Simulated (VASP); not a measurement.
Input:

```
CELL_PARAMETERS angstrom
     -1.38233     1.38233     1.38233
      1.38233    -1.38233     1.38233
      1.38233     1.38233    -1.38233
ATOMIC_POSITIONS crystal
  Ni 0.00000 0.00000 0.00000
```

Computed with r2SCAN meta-GGA, VASP's PBE PAW potentials (set 64) (plane waves; VASP). Numerical set-up: 400 eV cut-off, 21×21×21 Γ-centred mesh, tetrahedra with Blöchl corrections, potentials Ni.

The run has a spin-polarised start.

Problem. Estimate the cell moment, energy per atom (σ→0), band gap (over mesh and band path) with the smallest direct gap where there is one.

Solution. 
| Quantity | Value |
|---|---|
| band gap (over mesh and band path) | none (metal, semimetal or under 0.01 eV) |
| cell moment | 0.60 μB |
| energy per atom (σ→0) | -11.831 eV/atom |

Problem. Give the moment on each site (PAW-sphere projection).

Solution. 
```tsv
site	moment (μB)
Ni1	0.62
```

The structure comes from a computed database's Ni entry (Im-3m); how it stands against other phases isn't given here. It was relaxed first.
